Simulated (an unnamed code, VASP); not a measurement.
## ZnSe in two plane-wave programs

Wanted: the spread between two codes on one cell, functional and k mesh. The cell is generated by rule, not measured, and may not be a known phase. Of the first pair: The structure shown is the start of the unnamed-code relaxation below; VASP solves that cell, so the two are compared at the walk's first step.

Program: the unnamed code. Level of theory: plane waves, with VASP 6.6.1 beside it; PBE. Results are calculated unless marked as measured.

## Step 1: Starting point

The structure is trigonal, space group R3m (No. 160). The conventional cell has a = 4.200 Å, b = 4.200 Å, c = 9.700 Å, α = 90.00°, β = 90.00°, γ = 120.00°. Nearest to Zn lie 4 Se at 2.42 to 2.56 Å. Nearest to Se lie 4 Zn at 2.42 to 2.56 Å. Farther neighbours and most contacts between anions are not listed.

## Step 2: unnamed code: relaxation, PBE

The unnamed code runs on its default PAW (the set named soft_2) files.

The two programs are compared at the cell with which this relaxation starts, whose forces are those of its first step.

Contents of input.yaml:

```yaml
crystal:
  lattice:
    - [4.2, 0.0, 0.0]
    - [-2.1, 3.6373066959, 0.0]
    - [0.0, 0.0, 9.6998519365]
  atoms:
    - { symbol: Zn, position: [0.0, 0.0, 0.0] }
    - { symbol: Se, position: [0.0, 0.0, 0.25] }
    - { symbol: Zn, position: [0.3333333333, 0.6666666667, 0.3333333333] }
    - { symbol: Se, position: [0.3333333333, 0.6666666667, 0.5833333333] }
    - { symbol: Zn, position: [0.6666666667, 0.3333333333, 0.6666666667] }
    - { symbol: Se, position: [0.6666666667, 0.3333333333, 0.9166666667] }
kpoints:
  mp_grid: { grid: [6, 6, 4] }
scf:
  occupations: { method: fixed }
  max_iter: 120
hamiltonian:
  xc: pbe
output: {}
relax:
  f_tol: 0.01
  max_steps: 40
  cell: { fix: [a, b, angles] }
```

Run with:

```bash
$ dft run input.yaml --threads 4 --pin off --max-ram 10240MiB --backend cpu --events-out ev --progress --plain --runs-dir out
```

Numbers of over 12 decimals in the logs are rounded to 6 here.

What it wrote:

```text
Engine: dft, aarch64-unknown-linux-gnu
Pseudopotentials: kind: paw
Pseudopotential: Zn, paw, valence charge 12, recommended cutoff 420 eV (normal), Zn.paw
Pseudopotential: Se, paw, valence charge 16, recommended cutoff 420 eV (normal), Se.paw
Functional definition: PBE
  parameter kappa = 0.804
  parameter beta = 0.066725
  exchange = pbe_x(kappa = kappa, mu = beta*pi^2/3)
  correlation = pbe_c(beta = beta)
Crystal: 6 atoms, lattice volume = 148.182 Å³
Basis set: ecut = 420 eV, 2859 PW (Γ), exchange–correlation on 60×60×144 points (8 copies of the dense FFT grid, shifted against one another)
Bands: 51, of which v1, the nominal top of the filled ones, is band 42 counted from 1 (41 counted from 0)
Symmetry: 18 space group operations
Space group: R3m (ITA 160), of the structure as read, at distance tolerance 5.3e-5 Å
k-points: 24 of 144 (time reversal used)
Non-local potential: Zn, projectors of the file, l = 0: 2, l = 1: 2, l = 2: 3, l = 3: 1
Non-local potential: Se, projectors of the file, l = 0: 2, l = 1: 2, l = 2: 3, l = 3: 1
PAW form: soft (Blöchl's): semilocal exchange-correlation on the pseudo side does not see the compensation charge
PAW one-centre angular grid: Zn, 590 points (default); XC on 64 Gauss nodes
PAW one-centre angular grid: Se, 590 points (default); XC on 64 Gauss nodes
Initial density: superposition of atomic densities (neutral atoms: chi_scale 0, normalization atom), corrected by the library's trained network
Initial wavefunctions: pseudopotential atomic-orbital guess
Functional: x = pbe(κ = 0.804, μ = 0.219515), c = pbe(β = 0.066725)
SCF iter   1: F=—  HF=-26368.454956 eV  |F-HF|=—  |Δ(HF+E_count)|=         —  Δρ=8.33e-4  dr2=1.76e-3  ethr=1.77e-3  ⟨swp⟩=5.0  Hψ=4285  notcnv=0  defer=146
preconditioner: auto → Resta (q_TF=auto, 2.482 Å⁻¹)  ε∞=5.3  [insulator: Δε(μ)=0.909 eV  Ē_g=10.804 eV  n_scr=36 (ndim 8)  ℏωp=22.4 eV  f_vac=0.142  ε∞_Penn≈5.3]
SCF iter   2: F=—  HF=-26368.454505 eV  |F-HF|=—  |Δ(HF+E_count)|=   4.51e-4  Δρ=4.81e-4  dr2=5.32e-4  ethr=2.09e-6  ⟨swp⟩=2.0  Hψ=1789  notcnv=0  defer=159
SCF iter   3: F=—  HF=-26368.454613 eV  |F-HF|=—  |Δ(HF+E_count)|=   1.08e-4  Δρ=3.05e-4  dr2=8.01e-5  ethr=6.33e-7  ⟨swp⟩=2.0  Hψ=1833  notcnv=0  defer=112
automatic band count: iteration 3 solves 49 bands in place of 51: the levels show a gap, and the empty bands left out lie too high to hold charge; the band table lists the bands solved (type scf.n_extra_bands for more)
SCF iter   4: F=—  HF=-26368.454586 eV  |F-HF|=—  |Δ(HF+E_count)|=   2.67e-5  Δρ=9.87e-5  dr2=1.67e-5  ethr=9.54e-8  ⟨swp⟩=2.0  Hψ=1705  notcnv=0  defer=55
SCF iter   5: F=—  HF=-26368.454622 eV  |F-HF|=—  |Δ(HF+E_count)|=   3.60e-5  Δρ=3.42e-5  dr2=3.31e-6  ethr=1.98e-8  ⟨swp⟩=2.0  Hψ=1711  notcnv=0  defer=61
SCF iter   6: F=—  HF=-26368.454628 eV  |F-HF|=—  |Δ(HF+E_count)|=   5.93e-6  Δρ=1.06e-5  dr2=1.84e-7  ethr=3.94e-9  ⟨swp⟩=2.0  Hψ=1777  notcnv=0  defer=86
SCF iter   7: F=-26368.454629 eV  HF=-26368.454629 eV  |F-HF|=3.92e-9  |Δ(HF+E_count)|=   4.33e-7  Δρ=2.80e-6  dr2=9.05e-9  ethr=1.19e-10  ⟨swp⟩=4.0  Hψ=4241  notcnv=0
SCF 1 converged in 7 iterations: F = -26368.454629 eV  dr2 = 9.05e-9
  greatest PAW one-centre occupation: 1.000 electrons in one spin orbital (limit 2), on the Se atom at site 5 (counted from 0), in its partial waves of l = 2
relax step   1: F+E_penalty+E_count = -26368.45462878 eV  Δ(F+E_penalty+E_count) = +0.000e0 eV  max|allowed force component| = 2.986e-1 eV/Å  Δτ_max = 0.0000 Å  P = -2.088 GPa  Ω = 148.182 Å³  fix = [a, b, alpha, beta, gamma]  reactions: a -3.897, b -3.897 GPa  (7 SCF iters, dr2 threshold 1.00e-7 eV, accepted)
[...]
relax step   2: F+E_penalty+E_count = -26368.47265067 eV  Δ(F+E_penalty+E_count) = -1.802e-2 eV  max|allowed force component| = 1.390e-1 eV/Å  Δτ_max = 0.0144 Å  P = -2.214 GPa  Ω = 148.075 Å³  energy of the carried Pulay correction = +3.200e-5 eV  fix = [a, b, alpha, beta, gamma]  reactions: a -3.764, b -3.764 GPa  (6 SCF iters, dr2 threshold 6.00e-7 eV, accepted)
[...]
relax step   3: F+E_penalty+E_count = -26368.47835606 eV  Δ(F+E_penalty+E_count) = -5.705e-3 eV  max|allowed force component| = 1.546e-2 eV/Å  Δτ_max = 0.0095 Å  P = -2.499 GPa  Ω = 148.651 Å³  energy of the carried Pulay correction = -1.410e-4 eV  fix = [a, b, alpha, beta, gamma]  reactions: a -3.747, b -3.747 GPa  (5 SCF iters, dr2 threshold 6.00e-7 eV, accepted)
[...]
relax step   4: F+E_penalty+E_count = -26368.47849446 eV  Δ(F+E_penalty+E_count) = -1.384e-4 eV  max|allowed force component| = 6.023e-4 eV/Å  Δτ_max = 0.0023 Å  P = -2.465 GPa  Ω = 148.500 Å³  energy of the carried Pulay correction = -9.554e-5 eV  fix = [a, b, alpha, beta, gamma]  reactions: a -3.710, b -3.710 GPa  (6 SCF iters, dr2 threshold 1.49e-8 eV, accepted)
[...]
relax step   5: F+E_penalty+E_count = -26368.47857749 eV  Δ(F+E_penalty+E_count) = -8.302e-5 eV  max|allowed force component| = 6.103e-4 eV/Å  Δτ_max = 0.0000 Å  P = -2.465 GPa  Ω = 148.500 Å³  fix = [a, b, alpha, beta, gamma]  reactions: a -3.710, b -3.710 GPa  stress off target by 2.36e-2 GPa on what of the cell is left free  SCF on the basis re-selected at this cell (its energy is not comparable with the rows above)  (7 SCF iters)
basis re-selected at this cell: Δ(F+E_penalty+E_count) = -8.302e-5 eV, ΔP = -0.000 GPa vs the last step (what re-selecting the basis moved, of the pressure what is left beyond the Pulay correction that the steps carried, after the strain that the cell walked since its last selection, with what the two solves' SCF thresholds leave and, on support functions, any second-order correction that the steps lacked; it is no m [...]
SCF converged after 7 iterations
Free energy (F): -26368.478577 eV
Harris-Foulkes:  -26368.478577 eV  (|F-HF|=2.18e-11)
Internal energy: -26368.478577 eV  (E = F + TS)
E sigma→0 (E₀):  -26368.478577 eV
Fermi energy:    5.812770 eV
--- Per-component energies (eV) ---
  E_band       = -1218.049006
  E_kinetic    = 744.746976
  E_local      = -13545.689156  (includes V_loc(G=0)·N_el)
  E_nonlocal   = 57.589417
  E_hartree    = 6255.822798
  E_xc         = -721.030514
  E_vxc        = -446.195941  (∫ρ·V_xc dr)
  E_paw        = -11221.192776  (= ΣΔE_a)
  E_vpaw       = -540.143259  (= ΣTr[D̂ρ^β])
  E_aug_tail   = -0.002784  (compensation charges beyond the density's cutoff)
  E_ewald      = -7938.722539
  E_smearing   = -0.000000  (= −TS)
  E_closure    = -0.000000  (closes the sum)
  Σ components = -26368.478577   (vs F -26368.478577, Δ=0.00e0)
--- Forces (eV/Å), atoms counted from 1 ---
  atom   1  Zn     0.00000000    -0.00000000     0.00061027
  atom   2  Se     0.00000000     0.00000000    -0.00061031
  atom   3  Zn     0.00000000    -0.00000000     0.00061027
  atom   4  Se    -0.00000000     0.00000000    -0.00061031
  atom   5  Zn     0.00000000    -0.00000000     0.00061027
  atom   6  Se     0.00000000     0.00000000    -0.00061031
  max |Σ_I F_I| component: 1.17e-7 eV/Å
--- Stress (GPa, compression-positive) ---
       -3.710034      -0.000000       0.000000
        0.000000      -3.710034      -0.000000
        0.000000      -0.000000       0.023644
  P = ⅓ Tr σ = -2.4655 GPa (-24.655 kbar)
--- Relaxed structure (4 steps of the walk, 4 accepted, 1 SCFs on fresh bases) ---
  F+E_penalty+E_count = -26368.47857749 eV   max|allowed force component| = 6.103e-4 eV/Å   (the final SCF, on the basis selected at the relaxed cell)
  cell:  # Å, volume = 148.4998 Å³
    - [4.200000, 0, 0]
    - [-2.100000, 3.637307, 0]
    - [0, 0, 9.720678]
  atoms:
    - { symbol: Zn, position: [0, 0, -0.0027044] }
    - { symbol: Se, position: [0, 0, 0.252704] }
    - { symbol: Zn, position: [0.333333, 0.666667, 0.330629] }
    - { symbol: Se, position: [0.333333, 0.666667, 0.586038] }
    - { symbol: Zn, position: [0.666667, 0.333333, 0.663962] }
    - { symbol: Se, position: [0.666667, 0.333333, 0.919371] }
```

Run time: 15 s. Hardware: 4 threads of Arm Neoverse V2, shared host; peak memory 0.51 GiB.

## Step 3: VASP: single point, PBE, start cell, pair 1

The same cell, functional and mesh now go to VASP, with its own data sets.

Lines of VASP's logs that name or quote its potential files are left out.

Contents of INCAR:

```
SYSTEM = ZnSe
PREC = Accurate
ENCUT = 400
EDIFF = 1E-06
NELM = 120
ISMEAR = 0
SIGMA = 0.01
LREAL = .FALSE.
ALGO = Normal
GGA = PE
NBANDS = 33
LORBIT = 11
LWAVE = .FALSE.
LCHARG = .FALSE.
ISIF = 2
LASPH = .TRUE.
GGA_COMPAT = .FALSE.
EFERMI = MIDGAP
KPAR = 2
```

Contents of POSCAR:

```
ZnSe
1.0
    4.2000000000      0.0000000000      0.0000000000
   -2.1000000000      3.6373070000      0.0000000000
    0.0000000000      0.0000000000      9.6998520000
Zn Se
3 3
Direct
    0.0000000000      0.0000000000      0.0000000000
    0.3333332875      0.6666665750      0.3333333333
    0.6666667125      0.3333334250      0.6666666667
    0.0000000000      0.0000000000      0.2500000000
    0.3333332875      0.6666665750      0.5833333333
    0.6666667125      0.3333334250      0.9166666667
```

Contents of KPOINTS:

```
Automatic mesh
0
Gamma
6 6 4
0 0 0
```

The projector-augmented-wave data sets are Zn and Se (PBE family, release 64).

Run with:

```bash
$ mpirun -np 2 vasp_std
```

What it wrote:

```text
[banner, memory and clock lines left out]
running    2 mpi-ranks, on    1 nodes
 distrk:  each k-point on    1 cores,    2 groups
 distr:  one band on    1 cores,    1 groups

 POSCAR found type information on POSCAR ZnSe
 POSCAR found :  2 types and       6 ions
 LDA part: xc-table for (Slater+PW92), standard interpolation
 POSCAR, INCAR and KPOINTS ok, starting setup
 FFT: planning ... GRIDC
 FFT: planning ... GRID_SOFT
 FFT: planning ... GRID
 WAVECAR not read
 entering main loop
       N       E                     dE             d eps       ncg     rms          rms(c)
DAV:   1     0.338810766470E+03    0.33881E+03   -0.21628E+04  1584   0.152E+03
DAV:   2     0.161371754573E+02   -0.32267E+03   -0.31454E+03  1691   0.345E+02
DAV:   3    -0.180544249591E+02   -0.34192E+02   -0.33994E+02  1851   0.116E+02
DAV:   4    -0.188410981347E+02   -0.78667E+00   -0.78538E+00  1827   0.180E+01
DAV:   5    -0.188481680060E+02   -0.70699E-02   -0.70675E-02  1869   0.160E+00    0.728E+00
DAV:   6    -0.179566874268E+02    0.89148E+00   -0.22343E+00  2216   0.322E+01    0.566E+00
DAV:   7    -0.179469814541E+02    0.97060E-02   -0.14098E+00  1749   0.597E+00    0.214E+00
DAV:   8    -0.179443837144E+02    0.25977E-02   -0.51244E-02  1909   0.263E+00    0.654E-01
DAV:   9    -0.179449072115E+02   -0.52350E-03   -0.11056E-02  1991   0.153E+00    0.135E-01
DAV:  10    -0.179450501521E+02   -0.14294E-03   -0.10841E-03  1782   0.405E-01    0.760E-02
DAV:  11    -0.179452802334E+02   -0.23008E-03   -0.39873E-04  1707   0.107E-01    0.191E-02
DAV:  12    -0.179452878480E+02   -0.76146E-05   -0.22967E-05  2079   0.739E-02    0.726E-03
DAV:  13    -0.179452916913E+02   -0.38433E-05   -0.11914E-05  1667   0.223E-02    0.311E-03
DAV:  14    -0.179452913863E+02    0.30506E-06   -0.11395E-06  1390   0.843E-03
   1 F= -.17945291E+02 E0= -.17945291E+02  d E =0.000000E+00
```

Hardware: 2 MPI ranks of Intel Xeon 6975P-C (Granite Rapids), shared host.

[end of part 1 of 2]

[Lines on the potential files, build, host, timing and source positions are cut from VASP's logs without a mark.]

[Logs are printed without paths, hosts, clocks, repeated set-up lines and the standing remarks that a program may print on its own settings, such as how far it seeks lower states.]

[Hosts, paths, dates, database ids (printed as entryN), source tags and the programs' standing remarks are cut or masked in the printed files.]

[VASP runs that did not converge can be left out without a line of their own.]
